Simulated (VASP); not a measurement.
Calculation: PBE GGA, VASP's PBE PAW potentials (set 64) (plane waves; VASP).

The input files of a VASP run:

### KPOINTS
```
Automatic mesh
0
Gamma
1 1 1
0 0 0
```

### INCAR
```
# general
SYSTEM   =  Cd31Te31
PREC     =  Normal
ENCUT    =  400
LREAL    =  Auto   # projection in real space or not
LASPH    =  .True.   # aspherical one-centre terms
ISYM     =  0
NELECT   =  560.0

# electronic loop
EDIFF    =  1E-5
NELM     =  100   # most electronic steps
NELMIN   =  4
ALGO     =  Fast
LMAXMIX  =  4

# smearing
ISMEAR   =  0   # Gaussian
SIGMA    =  0.05   # width (eV)

# functional
GGA      =  PE

# spin
ISPIN    =  2
MAGMOM   =  62*0.0323
NUPDOWN  =  2

# ions
IBRION   =  2   # conjugate gradients
NSW      =  120   # most ionic steps
ISIF     =  2   # forces and stress, cell fixed
EDIFFG   =  -0.03   # ionic stop

# output
LWAVE    =  .False.
LCHARG   =  .False.
LORBIT   =  10
```

**POSCAR**
```
Cd31Te31
1
   13.2498873621     0.0000000000     0.0000000000
    0.0000000000    13.2498873621    -0.0000000000
   -0.0000000000    -0.0000000000    13.2498873621
Cd Te
31 31
Direct
  0.4994622303   0.0019716981   0.0024479611
  0.7500638628   0.2502107057   0.9999418883
  0.7497899907   0.9995113991   0.2506073079
  0.0008924127   0.9991303905   0.9991386901
  0.2501308246   0.2492783802   0.0004728699
  0.5014615238   0.4984237787   0.9969011825
  0.7513330892   0.7492480776   0.0002800231
  0.2503416459   0.0004782889   0.2495222521
  0.4950596757   0.2422768722   0.2424316089
  0.7579561232   0.5049686311   0.2426545343
  0.5013924663   0.9965671824   0.4982615557
  0.7578920870   0.2427642925   0.5048557226
  0.7514031417   0.0002248152   0.7491830578
  0.9978335875   0.5006303214   0.0018812010
  0.2486997063   0.7510425346   0.0013512029
  0.0011322608   0.2509743530   0.2510547738
  0.2518549140   0.5106379106   0.2571846940
  0.4890775144   0.7473601798   0.2578286421
  0.9980169827   0.0018468948   0.5007652311
  0.2512416168   0.2566476630   0.5106989285
  0.7423884565   0.7478074881   0.5113640503
  0.2487183581   0.0010966463   0.7506298735
  0.4882647080   0.2577868429   0.7473781148
  0.7424644881   0.5114128077   0.7474071217
  0.9993942441   0.7492584288   0.2496325132
  0.0036212757   0.4984768972   0.4984345616
  0.2561407699   0.7432066021   0.4896883213
  0.9994446077   0.2493597343   0.7490521633
  0.2555753977   0.4901509097   0.7442807627
  0.5108262523   0.7442057401   0.7440045349
  0.9997014395   0.7502229769   0.7500968839
  0.6272445652   0.1254861986   0.1252728890
  0.8743379233   0.3726544828   0.1254544829
  0.8743013191   0.1254220822   0.3727006665
  0.1248252337   0.1253328651   0.1251753244
  0.3751903947   0.3793198482   0.1287964580
  0.6206707433   0.6248006234   0.1287422695
  0.8743767642   0.8754495664   0.1252755583
  0.3751498669   0.1291484795   0.3793323533
  0.8703594618   0.6252649664   0.3791021112
  0.6210817628   0.1286183877   0.6247067332
  0.8703579184   0.3790580751   0.6252724391
  0.8743101613   0.1254202355   0.8755323253
  0.1256435279   0.6239851733   0.1241952167
  0.3759944944   0.8745963181   0.1241306266
  0.1300563359   0.3752167673   0.3755014640
  0.3850662137   0.6160335724   0.3858431493
  0.6243490699   0.8696969920   0.3763085550
  0.1256311988   0.1243697491   0.6238444676
  0.3858987324   0.3853424959   0.6164844158
  0.6142107535   0.6151464295   0.6156063845
  0.8749781678   0.8745230246   0.6235859607
  0.3756136435   0.1241191558   0.8748858945
  0.6242407546   0.3768515532   0.8700166040
  0.8750377074   0.6235689196   0.8746335634
  0.1235947840   0.8767017705   0.3759735026
  0.1280609322   0.6253498009   0.6251002616
  0.3748990195   0.8721995228   0.6244283124
  0.1234928636   0.3759000567   0.8769104365
  0.3752482462   0.6244967966   0.8722611259
  0.6242493632   0.8767466684   0.8768168170
  0.1262034229   0.8742549790   0.8743874021
```

POTCAR, in this order: Cd Te (PBE.64 set). Program: vasp_gam.

The resulting files:

OSZICAR:
```
...
RMM:   3    -0.140184697720E+03   -0.52016E-03   -0.59110E-03  1360   0.137E-01    0.101E-01
RMM:   4    -0.140184720122E+03   -0.22402E-04   -0.90307E-04  1366   0.529E-02    0.812E-02
RMM:   5    -0.140184712275E+03    0.78467E-05   -0.25296E-04  1362   0.265E-02    0.272E-02
RMM:   6    -0.140184717744E+03   -0.54690E-05   -0.53030E-05  1062   0.109E-02
   5 F= -.14018472E+03 E0= -.14018472E+03  d E =-.130379E-01  mag=     2.0000
       N       E                     dE             d eps       ncg     rms          rms(c)
DAV:   1    -0.140187195127E+03   -0.24829E-02   -0.69041E+00  1424   0.414E+00    0.529E-01
RMM:   2    -0.140191565151E+03   -0.43700E-02   -0.51223E-02  1360   0.394E-01    0.124E-01
RMM:   3    -0.140192192796E+03   -0.62764E-03   -0.71092E-03  1360   0.150E-01    0.114E-01
RMM:   4    -0.140192220292E+03   -0.27496E-04   -0.10854E-03  1366   0.578E-02    0.914E-02
RMM:   5    -0.140192210662E+03    0.96299E-05   -0.30772E-04  1362   0.291E-02    0.302E-02
RMM:   6    -0.140192217618E+03   -0.69556E-05   -0.65320E-05  1094   0.121E-02
   6 F= -.14019222E+03 E0= -.14019222E+03  d E =-.205378E-01  mag=     2.0000
       N       E                     dE             d eps       ncg     rms          rms(c)
DAV:   1    -0.140170014296E+03    0.22196E-01   -0.27625E+01  1392   0.828E+00    0.106E+00
RMM:   2    -0.140187547709E+03   -0.17533E-01   -0.20542E-01  1360   0.791E-01    0.247E-01
RMM:   3    -0.140190062655E+03   -0.25149E-02   -0.28466E-02  1360   0.300E-01    0.225E-01
RMM:   4    -0.140190181212E+03   -0.11856E-03   -0.43395E-03  1366   0.116E-01    0.184E-01
RMM:   5    -0.140190137661E+03    0.43551E-04   -0.12249E-03  1362   0.581E-02    0.617E-02
RMM:   6    -0.140190166703E+03   -0.29042E-04   -0.26988E-04  1412   0.245E-02    0.278E-02
RMM:   7    -0.140190160768E+03    0.59342E-05   -0.47652E-05  1038   0.101E-02
   7 F= -.14019016E+03 E0= -.14019016E+03  d E =-.184810E-01  mag=     2.0000
       N       E                     dE             d eps       ncg     rms          rms(c)
DAV:   1    -0.140186251521E+03    0.39152E-02   -0.10702E+01  1392   0.514E+00    0.671E-01
RMM:   2    -0.140192971254E+03   -0.67197E-02   -0.78872E-02  1360   0.489E-01    0.153E-01
RMM:   3    -0.140193931906E+03   -0.96065E-03   -0.10916E-02  1360   0.186E-01    0.136E-01
RMM:   4    -0.140193977427E+03   -0.45521E-04   -0.16634E-03  1366   0.717E-02    0.112E-01
RMM:   5    -0.140193960127E+03    0.17301E-04   -0.46680E-04  1364   0.359E-02    0.384E-02
RMM:   6    -0.140193970678E+03   -0.10552E-04   -0.97619E-05  1134   0.148E-02    0.169E-02
RMM:   7    -0.140193968928E+03    0.17506E-05   -0.18670E-05   846   0.634E-03
   8 F= -.14019397E+03 E0= -.14019397E+03  d E =-.222891E-01  mag=     2.0000
       N       E                     dE             d eps       ncg     rms          rms(c)
DAV:   1    -0.140196118822E+03   -0.21481E-02   -0.42689E+00  1408   0.304E+00    0.311E-01
RMM:   2    -0.140198311420E+03   -0.21926E-02   -0.24959E-02  1360   0.271E-01    0.721E-02
RMM:   3    -0.140198653815E+03   -0.34239E-03   -0.35933E-03  1360   0.104E-01    0.658E-02
RMM:   4    -0.140198672580E+03   -0.18766E-04   -0.50853E-04  1366   0.396E-02    0.558E-02
RMM:   5    -0.140198667103E+03    0.54770E-05   -0.13048E-04  1283   0.197E-02    0.176E-02
RMM:   6    -0.140198671184E+03   -0.40805E-05   -0.23228E-05   881   0.780E-03
   9 F= -.14019867E+03 E0= -.14019867E+03  d E =-.470226E-02  mag=     2.0000
       N       E                     dE             d eps       ncg     rms          rms(c)
DAV:   1    -0.140198471304E+03    0.19580E-03   -0.65436E+00  1392   0.376E+00    0.382E-01
RMM:   2    -0.140201847319E+03   -0.33760E-02   -0.38403E-02  1360   0.336E-01    0.899E-02
RMM:   3    -0.140202374647E+03   -0.52733E-03   -0.55246E-03  1360   0.129E-01    0.839E-02
RMM:   4    -0.140202403906E+03   -0.29259E-04   -0.78239E-04  1366   0.491E-02    0.709E-02
RMM:   5    -0.140202395799E+03    0.81074E-05   -0.20344E-04  1346   0.245E-02    0.218E-02
RMM:   6    -0.140202402305E+03   -0.65060E-05   -0.36913E-05   963   0.979E-03
  10 F= -.14020240E+03 E0= -.14020240E+03  d E =-.843338E-02  mag=     2.0000
       N       E                     dE             d eps       ncg     rms          rms(c)
DAV:   1    -0.140186476102E+03    0.15920E-01   -0.26193E+01  1368   0.752E+00    0.769E-01
RMM:   2    -0.140200092453E+03   -0.13616E-01   -0.15474E-01  1360   0.678E-01    0.180E-01
RMM:   3    -0.140202197386E+03   -0.21049E-02   -0.22122E-02  1360   0.257E-01    0.167E-01
RMM:   4    -0.140202319996E+03   -0.12261E-03   -0.31412E-03  1367   0.984E-02    0.143E-01
RMM:   5    -0.140202277206E+03    0.42790E-04   -0.80070E-04  1360   0.488E-02    0.460E-02
RMM:   6    -0.140202303232E+03   -0.26026E-04   -0.15740E-04  1282   0.202E-02    0.239E-02
RMM:   7    -0.140202296827E+03    0.64058E-05   -0.33367E-05   923   0.880E-03
  11 F= -.14020230E+03 E0= -.14020230E+03  d E =-.832790E-02  mag=     2.0000
       N       E                     dE             d eps       ncg     rms          rms(c)
DAV:   1    -0.140198418732E+03    0.38845E-02   -0.88627E+00  1376   0.437E+00    0.456E-01
RMM:   2    -0.140202951024E+03   -0.45323E-02   -0.51791E-02  1360   0.391E-01    0.108E-01
RMM:   3    -0.140203650557E+03   -0.69953E-03   -0.74297E-03  1360   0.149E-01    0.933E-02
RMM:   4    -0.140203690285E+03   -0.39728E-04   -0.10579E-03  1367   0.571E-02    0.813E-02
RMM:   5    -0.140203671766E+03    0.18519E-04   -0.26785E-04  1360   0.282E-02    0.264E-02
RMM:   6    -0.140203678468E+03   -0.67023E-05   -0.51311E-05  1025   0.116E-02
  12 F= -.14020368E+03 E0= -.14020368E+03  d E =-.970954E-02  mag=     2.0000
       N       E                     dE             d eps       ncg     rms          rms(c)
DAV:   1    -0.140204083032E+03   -0.41127E-03   -0.68212E+00  1376   0.363E+00    0.296E-01
RMM:   2    -0.140207286400E+03   -0.32034E-02   -0.35958E-02  1360   0.310E-01    0.734E-02
RMM:   3    -0.140207798157E+03   -0.51176E-03   -0.53024E-03  1360   0.119E-01    0.769E-02
RMM:   4    -0.140207829820E+03   -0.31663E-04   -0.76204E-04  1374   0.453E-02    0.707E-02
RMM:   5    -0.140207809165E+03    0.20655E-04   -0.17917E-04  1327   0.222E-02    0.244E-02
RMM:   6    -0.140207816887E+03   -0.77224E-05   -0.39121E-05   941   0.991E-03
  13 F= -.14020782E+03 E0= -.14020782E+03  d E =-.413842E-02  mag=     2.0000
       N       E                     dE             d eps       ncg     rms          rms(c)
DAV:   1    -0.140189776695E+03    0.18032E-01   -0.43946E+01  1360   0.920E+00    0.760E-01
RMM:   2    -0.140210975079E+03   -0.21198E-01   -0.23778E-01  1360   0.804E-01    0.193E-01
RMM:   3    -0.140214319115E+03   -0.33440E-02   -0.34533E-02  1361   0.302E-01    0.202E-01
RMM:   4    -0.140214546441E+03   -0.22733E-03   -0.49207E-03  1377   0.115E-01    0.190E-01
RMM:   5    -0.140214401884E+03    0.14456E-03   -0.10559E-03  1360   0.546E-02    0.792E-02
RMM:   6    -0.140214459005E+03   -0.57121E-04   -0.35611E-04  1372   0.296E-02    0.441E-02
RMM:   7    -0.140214437246E+03    0.21759E-04   -0.60028E-05  1028   0.111E-02    0.211E-02
RMM:   8    -0.140214433976E+03    0.32696E-05   -0.63997E-05   967   0.110E-02
  14 F= -.14021443E+03 E0= -.14021443E+03  d E =-.107555E-01  mag=     2.0000
       N       E                     dE             d eps       ncg     rms          rms(c)
DAV:   1    -0.140213590587E+03    0.84666E-03   -0.67373E+00  1408   0.368E+00    0.458E-01
RMM:   2    -0.140217603111E+03   -0.40125E-02   -0.46001E-02  1360   0.348E-01    0.982E-02
RMM:   3    -0.140218219315E+03   -0.61620E-03   -0.65797E-03  1360   0.134E-01    0.101E-01
RMM:   4    -0.140218262058E+03   -0.42743E-04   -0.97731E-04  1368   0.523E-02    0.905E-02
RMM:   5    -0.140218243460E+03    0.18598E-04   -0.24936E-04  1358   0.260E-02    0.342E-02
RMM:   6    -0.140218250723E+03   -0.72635E-05   -0.66473E-05  1096   0.124E-02
  15 F= -.14021825E+03 E0= -.14021825E+03  d E =-.381675E-02  mag=     2.0000
```

### OUTCAR
```
------------------------ aborting loop because EDIFF is reached ----------------------------------------
  FORCE on cell =-STRESS in cart. coord.  units (eV):
  Direction    XX          YY          ZZ          XY          YZ          ZX
  --------------------------------------------------------------------------------------
  Total       13.3969875     13.4010039     13.4149235      0.1502777     -0.1180857      0.1352689
  in kB        9.2274389      9.2302052      9.2397926      0.1035067     -0.0813339      0.0931691
  external PRESSURE =       9.2324789 kB  Pullay stress =       0.0000000 kB
  volume of cell :     2326.14
      direct lattice vectors                 reciprocal lattice vectors
    13.249887362  0.000000000  0.000000000     0.075472340  0.000000000  0.000000000
     0.000000000 13.249887362  0.000000000     0.000000000  0.075472340  0.000000000
     0.000000000  0.000000000 13.249887362     0.000000000  0.000000000  0.075472340
  FREE ENERGIE OF THE ION-ELECTRON SYSTEM (eV)
  ---------------------------------------------------
  free  energy   TOTEN  =      -140.2182507230 eV

  energy  without entropy=     -140.2182498852  energy(sigma->0) =     -140.21825030

 total charge

# of ion       s       p       d       tot
------------------------------------------
    1        0.464   0.282   9.531  10.278
    2        0.471   0.282   9.530  10.283
    3        0.471   0.282   9.530  10.283
    4        0.468   0.281   9.530  10.279
    5        0.465   0.281   9.530  10.277
    6        0.469   0.285   9.530  10.284
    7        0.465   0.281   9.530  10.277
    8        0.465   0.281   9.530  10.277
    9        0.497   0.250   9.527  10.274
   10        0.497   0.250   9.527  10.274
   11        0.469   0.285   9.530  10.283
   12        0.497   0.250   9.527  10.274
   13        0.465   0.282   9.530  10.277
   14        0.464   0.282   9.531  10.277
   15        0.467   0.281   9.530  10.278
   16        0.471   0.282   9.530  10.283
   17        0.473   0.282   9.529  10.284
   18        0.473   0.282   9.529  10.284
   19        0.464   0.282   9.531  10.277
   20        0.473   0.282   9.529  10.284
   21        0.473   0.282   9.529  10.284
   22        0.467   0.281   9.530  10.279
   23        0.473   0.282   9.529  10.284
   24        0.473   0.282   9.529  10.284
   25        0.465   0.281   9.530  10.277
   26        0.469   0.284   9.530  10.283
   27        0.466   0.280   9.530  10.276
   28        0.465   0.281   9.530  10.277
   29        0.466   0.280   9.530  10.276
   30        0.466   0.280   9.530  10.276
   31        0.467   0.280   9.530  10.278
   32        1.356   2.038   0.018   3.412
   33        1.356   2.038   0.018   3.412
   34        1.356   2.038   0.018   3.412
   35        1.354   2.045   0.017   3.416
   36        1.356   2.037   0.018   3.411
   37        1.356   2.037   0.018   3.411
   38        1.354   2.045   0.017   3.417
   39        1.356   2.037   0.018   3.411
   40        1.356   2.037   0.018   3.411
   41        1.356   2.037   0.018   3.411
   42        1.356   2.037   0.018   3.411
   43        1.354   2.045   0.017   3.417
   44        1.354   2.045   0.017   3.416
   45        1.354   2.045   0.017   3.416
   46        1.360   2.043   0.017   3.421
   47        1.370   2.015   0.018   3.403
   48        1.360   2.043   0.017   3.421
   49        1.354   2.045   0.017   3.416
   50        1.370   2.015   0.018   3.404
   51        1.371   2.015   0.018   3.403
   52        1.354   2.045   0.017   3.416
   53        1.354   2.045   0.017   3.416
   54        1.360   2.043   0.017   3.421
   55        1.354   2.045   0.017   3.416
   56        1.359   2.036   0.017   3.412
   57        1.354   2.044   0.016   3.414
   58        1.354   2.044   0.016   3.415
   59        1.359   2.036   0.017   3.412
   60        1.354   2.044   0.016   3.414
   61        1.359   2.037   0.017   3.412
   62        1.360   2.044   0.017   3.420
--------------------------------------------------
tot         56.684  71.842 295.953 424.479

 magnetization (x)

# of ion       s       p       d       tot
------------------------------------------
    1        0.009   0.001   0.000   0.011
    2        0.019   0.001  -0.000   0.020
    3        0.019   0.001  -0.000   0.020
    4        0.017   0.001  -0.000   0.018
    5        0.013   0.001  -0.000   0.015
    6        0.018   0.001  -0.000   0.018
    7        0.013   0.001  -0.000   0.015
    8        0.013   0.001  -0.000   0.015
    9        0.024   0.017  -0.002   0.039
   10        0.024   0.017  -0.002   0.039
   11        0.018   0.001  -0.000   0.018
   12        0.024   0.017  -0.002   0.040
   13        0.013   0.001  -0.000   0.015
   14        0.009   0.001   0.000   0.011
   15        0.016   0.001  -0.000   0.016
   16        0.019   0.001  -0.000   0.020
   17        0.015   0.001  -0.000   0.016
   18        0.015   0.001  -0.000   0.016
   19        0.009   0.001   0.000   0.011
...
```
(Selected blocks of OUTCAR.)

CONTCAR:
```
Cd31Te31
   1.00000000000000
    13.2498873621000008    0.0000000000000000    0.0000000000000000
     0.0000000000000000   13.2498873621000008    0.0000000000000000
     0.0000000000000000    0.0000000000000000   13.2498873621000008
  Cd              Te
    31    31
Direct
     0.4990738328488538    0.9997680318590750    0.9999912063843192
     0.7477779603207312    0.2524562518233854    0.9958047374655867
     0.7478595850130590    0.9957226043747253    0.2522900387460301
     0.0007878601327677    0.9991814787509107    0.9991761230501399
     0.2502824275759157    0.2512733018790853    0.0003044487315192
     0.5006058199510706    0.4993821206208501    0.9970137762504986
     0.7487257953175243    0.7497813668766111    0.0002195767496831
     0.2503363907142961    0.0002133892788655    0.2514763278447588
     0.4871420335341587    0.2393161423480185    0.2394296069035303
     0.7606691050539026    0.5128669593841437    0.2394074053281387
     0.5006270349059498    0.9969105100087133    0.4994625962377359
     0.7604134309113230    0.2393912509231329    0.5127931738464551
     0.7487612773328528    0.0002884122531190    0.7497829777535669
     0.0002530816541563    0.5008823688653709    0.9997832135695784
     0.2507286817433558    0.7493226909479634    0.9994839901401038
     0.0042822945323806    0.2520834990965249    0.2523688446609015
     0.2540674605449352    0.5106838065953140    0.2583679920789833
     0.4895124911938612    0.7458239964691362    0.2584198875660698
     0.0001643234420728    0.9996831778004077    0.5009354570288315
     0.2541302978074508    0.2584974526354547    0.5108593367356866
     0.7413360930651692    0.7458201296425301    0.5108269453908559
     0.2506834806503137    0.9994143017291999    0.7492038347847920
     0.4893073840407779    0.2583360448966042    0.7460313928032291
     0.7414748396863222    0.5108160632073528    0.7457601775470928
     0.9997237242242802    0.7497102758831337    0.2515212065458189
     0.0030235703667237    0.4992982396315099    0.4993237443120582
     0.2568248031558029    0.7432327974770128    0.4940752066183089
     0.9996165594755876    0.2514833663968827    0.7497449975028738
     0.2567193840162643    0.4940569028282196    0.7433515581357769
     0.5058405595529767    0.7435317212273308    0.7436027309637512
     0.0006453877804032    0.7490848749207639    0.7491148336698761
     0.6268506381532624    0.1249326152599062    0.1249477486802845
     0.8751718948685265    0.3731421373972338    0.1250690169283895
     0.8750751055833850    0.1249314350467517    0.3731910368399958
     0.1253068296673850    0.1251050524388417    0.1252394118102753
     0.3733756363947830    0.3793387476991995    0.1264247382841806
     0.6206479698384175    0.6266289844378159    0.1263419126733541
     0.8748482323892295    0.8746519731026464    0.1252450125565830
     0.3733874360609450    0.1263831060699024    0.3795031789267524
     0.8733965657001354    0.6267856501243383    0.3795329232327278
     0.6205729113980479    0.1263650797093761    0.6267857132736161
     0.8733682691611627    0.3794169348227236    0.6266348931808087
     0.8747550649220339    0.1252720545271440    0.8747594939567932
     0.1247028614051399    0.6249554552942043    0.1259601523078021
     0.3750807518450894    0.8751620910615034    0.1260155092096909
     0.1285623298703490    0.3756421801685730    0.3756857456050876
     0.3865969830113560    0.6134170287648482    0.3868036920660983
     0.6243450197447750    0.8715330496016133    0.3757134894740579
     0.1247074661711096    0.1259819576452016    0.6249140942715471
     0.3866317937803271    0.3868744358141654    0.6136342687452617
     0.6127111913961800    0.6135299579448583    0.6136048373353420
     0.8739253836297298    0.8750702949079322    0.6249019673793329
     0.3750410506241978    0.1257505119777206    0.8751997532343266
     0.6243378012618370    0.3757051433438103    0.8714919577071918
     0.8740377607093903    0.6248172305933625    0.8751462361033375
     0.1258692534504687    0.8741218187553546    0.3767487167411284
     0.1266398703687599    0.6247832141083123    0.6247678035229032
     0.3750840151653870    0.8734697159125655    0.6248968072207277
     0.1258287975782506    0.3765442600190363    0.8742219720877532
     0.3750507030495048    0.6248141291390229    0.8736176478159559
     0.6234759830021014    0.8743194460127163    0.8742846467023576
     0.1254684593535125    0.8744957777679833    0.8744982765797736
```

### OUTCAR
```
 val. band max:        2.9403700170   @ k =   0.0000   0.0000   0.0000

 cond. band min:       2.1473882418   @ k =   0.0000   0.0000   0.0000


 Fermi energy:         3.1019156209

 spin component 1

 k-point     1 :       0.0000    0.0000    0.0000
  band No.  band energies     occupation
      1      -9.2380      1.00000
      2      -9.0574      1.00000
      3      -9.0567      1.00000
      4      -9.0429      1.00000
      5      -9.0153      1.00000
      6      -9.0150      1.00000
      7      -8.9932      1.00000
      8      -8.9715      1.00000
      9      -8.9710      1.00000
     10      -8.9410      1.00000
     11      -8.9286      1.00000
     12      -8.9224      1.00000
     13      -8.9224      1.00000
     14      -8.8968      1.00000
     15      -8.8964      1.00000
     16      -8.8928      1.00000
     17      -8.8723      1.00000
     18      -8.8720      1.00000
     19      -8.8455      1.00000
     20      -8.8450      1.00000
     21      -8.8437      1.00000
     22      -8.8266      1.00000
     23      -8.8117      1.00000
     24      -8.8108      1.00000
     25      -8.8102      1.00000
     26      -8.7611      1.00000
     27      -8.7238      1.00000
     28      -8.7232      1.00000
     29      -8.5442      1.00000
     30      -8.4393      1.00000
     31      -8.4382      1.00000
     32      -6.6112      1.00000
     33      -6.6103      1.00000
     34      -6.6096      1.00000
     35      -6.6022      1.00000
     36      -6.5982      1.00000
     37      -6.5974      1.00000
     38      -6.5911      1.00000
     39      -6.5897      1.00000
     40      -6.5884      1.00000
     41      -6.5548      1.00000
     42      -6.5533      1.00000
     43      -6.5530      1.00000
     44      -6.5517      1.00000
     45      -6.5505      1.00000
     46      -6.5501      1.00000
     47      -6.5203      1.00000
     48      -6.5187      1.00000
     49      -6.5184      1.00000
...
```

The cell is charged, with a uniform compensating background. The supercell is sampled at Γ alone, which is coarse: total energies, pressure and levels can be off, energies of defects by several tenths of an eV. Unless said otherwise, spin-orbit coupling is left out, though it shifts the bands of the heavy elements here.

The cell is a supercell with a defect, built from CdTe (zinc blende): vac_Cd-vac_Te, charge -2.
